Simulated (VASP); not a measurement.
Calculation: PBE GGA, VASP's PBE PAW potentials (set 64) (plane waves; VASP 6.6.1).

The input files of a VASP run:

**POSCAR**
```
RuO2
1
    4.5160616010     0.0000000000     0.0000000000
    0.0000000000     4.5160616010     0.0000000000
    0.0000000000     0.0000000000     3.1299939165
Ru O
2 4
Direct
  0.0000000000   0.0000000000   0.0000000000
  0.5000000000   0.5000000000   0.5000000000
  0.3059177391   0.3059177391   0.0000000000
  0.8059177391   0.1940822609   0.5000000000
  0.1940822609   0.8059177391   0.5000000000
  0.6940822609   0.6940822609   0.0000000000
```

KPOINTS:
```
Regular mesh
0
Gamma
6 6 9
```

**INCAR**
```
SYSTEM=RuO2
PREC=Accurate; ENCUT=520; LREAL=F
LASPH=T
EDIFF=1E-6; NELM=100; ALGO=Normal
LMAXMIX=4
ISMEAR=1; SIGMA=0.1
GGA=PE
IBRION=2; NSW=60; ISIF=3
EDIFFG=-0.02
LWAVE=F; LCHARG=F
```

POTCAR, in this order: Ru_pv O (PBE.64 set). Program: vasp_std.

Question: Estimate the energy per atom (σ→0), volume per atom, band gap (on the k-mesh).

Answer: 
```
Property                                                    Result
------------------------  ----------------------------------------
energy per atom (σ→0)                               -7.430 eV/atom
band gap (on the k-mesh)  none (metal, semimetal or under 0.01 eV)
volume per atom                                     10.65 Å^3/atom
```

### OSZICAR
```
...
       N       E                     dE             d eps       ncg     rms          rms(c)
DAV:   1    -0.445817254987E+02   -0.23015E-03   -0.24484E-02  3114   0.116E+00    0.143E-01
DAV:   2    -0.445815763147E+02    0.14918E-03   -0.89298E-04  3331   0.264E-01    0.498E-02
DAV:   3    -0.445815484830E+02    0.27832E-04   -0.12697E-04  3478   0.815E-02    0.361E-02
DAV:   4    -0.445815417229E+02    0.67602E-05   -0.31276E-05  3219   0.513E-02    0.151E-02
DAV:   5    -0.445815406381E+02    0.10847E-05   -0.21125E-06  2243   0.110E-02    0.606E-03
DAV:   6    -0.445815399896E+02    0.64851E-06   -0.64106E-07  1634   0.521E-03
   4 F= -.44581540E+02 E0= -.44581036E+02  d E =-.450975E-04
```

The compound is RuO2 in the rutile structure. This run relaxes it. Symmetry was kept, so distortions that lower it aren't found. The start is the result of an earlier pass.
